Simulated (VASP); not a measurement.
# AlSiCN (an interface model) in VASP: notebook, part 2 of 2

VASP 6.6.1. The steps go on from the part before.

## (3) Electrostatic potential, PBE

This run uses another cell than the first one, of 10.46 Å³/atom, 1.009 times its volume.

The input, INCAR:

```
SYSTEM = AlSiCN
PREC = Accurate
ENCUT = 520
EDIFF = 1E-7
ISMEAR = 0
SIGMA = 0.05
LREAL = .False.
LASPH = .True.
NELM = 80
ALGO = Normal
ISIF = 2
LWAVE = .False.
LCHARG = .True.
GGA = PE
LVHAR = .True.
KPAR = 8
```

The input, KPOINTS:

```
regular mesh
0
Gamma
  7 5 1
  0 0 0
```

The input, POSCAR:

```
AlSiCN                                  
1.0
    3.0836857290      0.0000000000      0.0000000000
    0.0000000000      4.3609901800      0.0000000000
    0.0000000000      0.0000000000     24.8941941634
  Al              N               Si              C             
     8     8     8     8
Direct
     0.0000000000000000    0.9925546142618109    0.9992130048234429
     0.5000000000000000    0.4821384388082978    0.0623481812791732
     0.0000000000000000    0.9829672165745802    0.1256240104460606
     0.5000000000000000    0.4831133303210419    0.1881037234367430
     0.0000000000000000    0.9831043588929531    0.2512407582870885
     0.5000000000000000    0.4829542393312701    0.3137100144737032
     0.0000000000000000    0.9820978336245408    0.3769629366191313
     0.5000000000000000    0.4925162269671162    0.4400638620973931
     0.0000000000000000    0.2308396096265179    0.0631883127045806
     0.5000000000000000    0.7314505655627759    0.9988048983671995
     0.0000000000000000    0.2310844352695519    0.1884645624104147
     0.5000000000000000    0.7308817871922674    0.1251157657735103
     0.0000000000000000    0.2308960840932117    0.3142185751735968
     0.5000000000000000    0.7310851376451163    0.2508802557996437
     0.0000000000000000    0.2315012445074494    0.4404678923317885
     0.5000000000000000    0.7308742859940983    0.3761211789565526
     0.0000000000000000    0.0080353995840645    0.5023877439937335
     0.5000000000000000    0.5185478270241028    0.5642741448104130
     0.0000000000000000    0.0180931455819849    0.6260842713528726
     0.5000000000000000    0.5184412500518106    0.6886358224351000
     0.0000000000000000    0.0184444111593928    0.7505585011385731
     0.5000000000000000    0.5181012211173234    0.8131181630385813
     0.0000000000000000    0.0185492256667840    0.8749436777965895
     0.5000000000000000    0.5080367945761818    0.9368556394125458
     0.0000000000000000    0.2680624162377265    0.5633930705053303
     0.5000000000000000    0.7684716745184296    0.5028649297750227
     0.0000000000000000    0.2678471719378339    0.6882850602991605
     0.5000000000000000    0.7675164030162014    0.6265642789379660
     0.0000000000000000    0.2675000959879516    0.8126386291419102
     0.5000000000000000    0.7678345988189812    0.7509064138145106
     0.0000000000000000    0.2684212112613216    0.9363750662209559
     0.5000000000000000    0.7680377447873095    0.8758246759467161
```

Potentials or basis: VASP PAW PBE potentials, release 64 (Al, N, Si, C).

On the command line:

```bash
$ cat potpaw_PBE.64/Al/POTCAR potpaw_PBE.64/N/POTCAR potpaw_PBE.64/Si/POTCAR potpaw_PBE.64/C/POTCAR > POTCAR
$ mpirun -np 8 vasp_std > vasp.out
```

OUTCAR:

```text
SYSTEM = AlSiCN
   PREC = Accurate
   ENCUT = 520
   EDIFF = 1E-7
   ISMEAR = 0
   LREAL = .False.
   LASPH = .True.
   NELM = 80
   ISIF = 2
   GGA = PE

 ion  position               nearest neighbor table
   1  0.000  0.993  0.999-   9 1.90  10 1.92  10 1.92  31 1.97  24 3.04  24 3.04   2 3.07   2 3.07
                            23 3.10   2 3.13   2 3.13  24 3.14  24 3.14   3 3.15
   2  0.500  0.482  0.062-   9 1.89   9 1.89  12 1.90  10 1.92   1 3.07   1 3.07   3 3.10   3 3.10
                             3 3.10   3 3.10  24 3.13   4 3.13   1 3.13   1 3.13
   3  0.000  0.983  0.126-   9 1.89  12 1.89  12 1.89  11 1.90   4 3.09   4 3.09   4 3.09   4 3.09
                             2 3.10   2 3.10   2 3.10   2 3.10   5 3.13   1 3.15
   4  0.500  0.483  0.188-  11 1.89  11 1.89  14 1.90  12 1.90   3 3.09   3 3.09   3 3.09   3 3.09
                             5 3.10   5 3.10   5 3.10   5 3.10   6 3.13   2 3.13
   5  0.000  0.983  0.251-  14 1.89  14 1.89  11 1.90  13 1.90   6 3.09   6 3.09   6 3.09   6 3.09
                             4 3.10   4 3.10   4 3.10   4 3.10   3 3.13   7 3.13
   6  0.500  0.483  0.314-  16 1.89  13 1.89  13 1.89  14 1.90   5 3.09   5 3.09   5 3.09   5 3.09
                             7 3.10   7 3.10   7 3.10   7 3.10   4 3.13   8 3.15
   7  0.000  0.982  0.377-  16 1.89  16 1.89  13 1.90  15 1.92   8 3.07   8 3.07   6 3.10   6 3.10
                             6 3.10   6 3.10  17 3.12   5 3.13   8 3.13   8 3.13
   8  0.500  0.493  0.440-  16 1.90  15 1.92  15 1.92  26 1.97  17 3.04  17 3.04   7 3.07   7 3.07
                            18 3.09   7 3.13   7 3.13  17 3.14  17 3.14   6 3.15
   9  0.000  0.231  0.063-   2 1.89   2 1.89   3 1.89   1 1.90
[... 17 lines left out ...]
  22  0.500  0.518  0.813-  29 1.89  29 1.89  30 1.89  32 1.90  24 3.08  23 3.08  23 3.08  23 3.08
                            23 3.08  21 3.09  21 3.09  21 3.09  21 3.09  20 3.10
  23  0.000  0.019  0.875-  31 1.88  32 1.89  32 1.89  29 1.89  24 3.05  24 3.05  22 3.08  22 3.08
                            22 3.08  22 3.08   1 3.10  21 3.10  24 3.12  24 3.12
  24  0.500  0.508  0.937-  10 1.82  31 1.86  31 1.86  32 1.90   1 3.04   1 3.04  23 3.05  23 3.05
                            22 3.08  23 3.12  23 3.12   2 3.13   1 3.14   1 3.14
  25  0.000  0.268  0.563-  18 1.89  18 1.89  17 1.90  19 1.90
  26  0.500  0.768  0.503-  17 1.86  17 1.86  18 1.88   8 1.97
  27  0.000  0.268  0.688-  20 1.89  20 1.89  19 1.89  21 1.89
  28  0.500  0.768  0.627-  20 1.89  19 1.89  19 1.89  18 1.89
  29  0.000  0.268  0.813-  21 1.89  22 1.89  22 1.89  23 1.89
  30  0.500  0.768  0.751-  21 1.89  21 1.89  22 1.89  20 1.89
  31  0.000  0.268  0.936-  24 1.86  24 1.86  23 1.88   1 1.97
  32  0.500  0.768  0.876-  23 1.89  23 1.89  24 1.90  22 1.90

  LATTYP: Found a simple orthorhombic cell.
 ALAT       =     3.0836857290
 B/A-ratio  =     1.4142135624
 C/A-ratio  =     8.0728700494

  Lattice vectors:

 A1 = (   3.0836857290,   0.0000000000,   0.0000000000)
 A2 = (   0.0000000000,   4.3609901800,   0.0000000000)
 A3 = (   0.0000000000,   0.0000000000,  24.8941941634)

Analysis of symmetry for initial positions (statically):
=====================================================================
 Subroutine PRICEL returns:
 Original cell was already a primitive cell.

 Routine SETGRP: Setting up the symmetry group for a
 simple orthorhombic supercell.

 Subroutine GETGRP returns: Found  2 space group operations
 (whereof  2 operations were pure point group operations)
 out of a pool of  8 trial point group operations.

The static configuration has the point symmetry C_1h.

Analysis of symmetry for dynamics (positions and initial velocities):
=====================================================================
 Subroutine PRICEL returns:
 Original cell was already a primitive cell.

 Routine SETGRP: Setting up the symmetry group for a
 simple orthorhombic supercell.

[... 140 lines left out ...]
   NGXF,Y,Z  is equivalent  to a cutoff of  25.88, 24.40, 25.64 a.u.
 SYSTEM =  AlSiCN
   PREC   = accura    normal or accurate (medium, high low for compatibility)
   ISTART =      0    job   : 0-new  1-cont  2-samecut
   ICHARG =      2    charge: 1-file 2-atom 10-const
   ISPIN  =      1    spin polarized calculation?
   LNONCOLLINEAR =      F non collinear calculations
   LSORBIT =      F    spin-orbit coupling
   LASPH  =      T    aspherical Exc in radial PAW
   ENCUT  =  520.0 eV  38.22 Ry    6.18 a.u.   5.73  8.11 46.29*2*pi/ulx,y,z
   NELM   =     80;   NELMIN=  2; NELMDL= -5     # of ELM steps
   EDIFF  = 0.1E-06   stopping-criterion for ELM
   LREAL  =      F    real-space projection
   EDIFFG = 0.1E-05   stopping-criterion for IOM
   NSW    =      0    number of steps for IOM
   IBRION =     -1    ionic relax: 0-MD 1-quasi-New 2-CG
   NFREE  =      0    steps in history (QN), initial steepest desc. (CG)
   ISIF   =      2    stress and relaxation
   ISYM   =      2    0-nonsym 1-usesym 2-fastsym
   POTIM  = 0.5000    time-step for ionic-motion
   TEBEG  =    0.0;   TEEND  =   0.0 temperature during run
   PSTRESS=    0.0 pullay stress
   NELECT =     128.0000    total number of electrons
   NUPDOWN=      -1.0000    fix difference up-down
   EMIN   =  10.00;   EMAX   =-10.00  energy-range for DOS
   EFERMI =   0.00;   METHOD = LEGACY
   ISMEAR =     0;   SIGMA  =   0.05  broadening in eV -4-tet -1-fermi 0-gaus
   EFERMI_NEDOS =   21; number of points for ismear=-14 and -15
   IALGO  =     38    algorithm
   IMIX   =      4    mixing-type and parameters
     AMIX     =   0.40;   BMIX     =  1.00
     AMIX_MAG =   1.60;   BMIX_MAG =  1.00
  volume/ion in A,a.u.               =      10.46        70.60
  Fermi-wavevector in a.u.,A,eV,Ry     =   1.188211  2.245394 19.209336  1.411846
  Thomas-Fermi vector in A             =   2.324346
   LORBIT       =      0    0 simple, 1 ext, 2 COOP (PROOUT), +10 PAW based schemes
   GGA     = PE    functional components
   LHFCALC =     F    Hartree Fock is set to
   AEXX    =    0.0000 exact exchange contribution
   IVDW    =     0    specifies the selected vdW correction
   LEPSILON=     F    determine dielectric tensor
   LRPA    =     F    only Hartree local field effects (RPA)
 non-spin polarized calculation
 Gauss-broadening in eV      SIGMA  =   0.05
  energy-cutoff  :      520.00
  volume of cell :      334.78
 maximum number of plane-waves:      9068
 NGX is ok and might be reduce to    24
   NGX = 11   NGY = 17   NGZ = 93

 number of electron     128.0000006 magnetization

 Free energy of the ion-electron system (eV)
  ---------------------------------------------------
  ext. energy  EPLUGINS =         0.00000000
  ---------------------------------------------------
  free energy    TOTEN  =      -238.77705184 eV

  energy without entropy =     -238.77705184  energy(sigma->0) =     -238.77705184

 E-fermi :   8.0606     XC(G=0): -11.1111

 val. band max:        7.8282582622   @ k =   0.0000   0.0000   0.0000
 cond. band min:       9.2668295199   @ k =   0.0000   0.0000   0.0000
 fundamental gap:      1.4385712578
 Fermi energy:         8.0606226544

 k-point     1 :       0.0000    0.0000    0.0000
  band No.  band energies     occupation
      1      -8.7798      2.00000
      2      -8.6004      2.00000
      3      -8.2565      2.00000
      4      -7.7673      2.00000
      5      -7.3685      2.00000
      6      -7.0916      2.00000
[... 937 lines left out ...]
     75      13.0944      0.00000
     76      13.2460      0.00000
 [bands above 76 left out]

------------------------ aborting loop because EDIFF is reached ----------------------------------------

  FORCE on cell =-STRESS in cart. coord.  units (eV):
  Direction    XX          YY          ZZ          XY          YZ          ZX
  --------------------------------------------------------------------------------------
  -------------------------------------------------------------------------------------
  Total        8.1166107      6.2980839      0.2048258      0.0000000      0.0012147      0.0000000
  in kB       38.8447208     30.1415603      0.9802616      0.0000000      0.0058132      0.0000000
  external PRESSURE =      23.3221809 kB  Pullay stress =       0.0000000 kB

 VOLUME and BASIS-vectors are now :
 -----------------------------------------------------------------------------
  energy-cutoff  :      520.00
  volume of cell :      334.78
      direct lattice vectors                 reciprocal lattice vectors
     3.083685729  0.000000000  0.000000000     0.324287261  0.000000000  0.000000000
     0.000000000  4.360990180  0.000000000     0.000000000  0.229305722  0.000000000
     0.000000000  0.000000000 24.894194163     0.000000000  0.000000000  0.040170009

 POSITION                                       TOTAL-FORCE (eV/Angst)
 -----------------------------------------------------------------------------------
      0.00000      4.32852     24.87460         0.000000     -0.001948      0.012182
      1.54184      2.10260      1.55211         0.000000     -0.008339      0.002544
      0.00000      4.28671      3.12731         0.000000     -0.003627      0.002984
      1.54184      2.10685      4.68269         0.000000     -0.009119      0.002959
      0.00000      4.28731      6.25444         0.000000     -0.008774     -0.005970
      1.54184      2.10616      7.80956         0.000000     -0.004830     -0.006806
[... 24 lines left out ...]
      0.00000      1.17058     23.31030         0.000000      0.014152      0.008761
      1.54184      3.34941     21.80295         0.000000      0.003646      0.001395
 -----------------------------------------------------------------------------------
    total drift:                                0.000000      0.001120      0.000526

  FREE ENERGIE OF THE ION-ELECTRON SYSTEM (eV)
  ---------------------------------------------------
  free  energy   TOTEN  =      -238.7770518373 eV

  energy  without entropy=     -238.7770518373  energy(sigma->0) =     -238.77705184
```

Wall time 2.3 min (8 MPI ranks of Intel Xeon Platinum 8488C (Sapphire Rapids), shared host); peak memory 0.54 GiB.

What came out:

```yaml
Free_energy: -238.7771 eV
Pressure: 2.3 GPa
Largest_force: 0.019 eV/Å
Band_gap_on_the_k_mesh: 1.44 eV, direct
```

Forces on the atoms (eV/Å):
```
Al   0.000 -0.002  0.012
Al   0.000 -0.008  0.003
Al   0.000 -0.004  0.003
Al   0.000 -0.009  0.003
Al   0.000 -0.009 -0.006
Al   0.000 -0.005 -0.007
Al   0.000 -0.008 -0.006
Al   0.000 -0.001 -0.013
N    0.000 -0.001  0.005
N    0.000  0.005  0.011
N    0.000 -0.005 -0.018
N    0.000  0.008 -0.001
N    0.000  0.008 -0.002
N    0.000 -0.005  0.015
N    0.000  0.004 -0.012
N    0.000 -0.001 -0.007
Si   0.000  0.013 -0.004
Si   0.000  0.001 -0.007
Si   0.000 -0.012 -0.002
Si   0.000 -0.010  0.001
Si   0.000 -0.010  0.001
Si   0.000 -0.013  0.004
Si   0.000  0.001  0.009
Si   0.000  0.014  0.005
C    0.000  0.004  0.001
C    0.000  0.013 -0.007
C    0.000  0.009 -0.002
C    0.000 -0.002  0.001
C    0.000 -0.002  0.001
C    0.000  0.010  0.006
C    0.000  0.014  0.009
C    0.000  0.004  0.001
```

Levels at points of the mesh, in eV from the valence-band top:
| k point | band 62 | band 63 | band 64 | band 65 | band 66 | band 67 |
| --- | --- | --- | --- | --- | --- | --- |
| (0.00, 0.00, 0.00) | -0.17 | -0.12 | 0.00 | 1.44 | 2.11 | 2.16 |
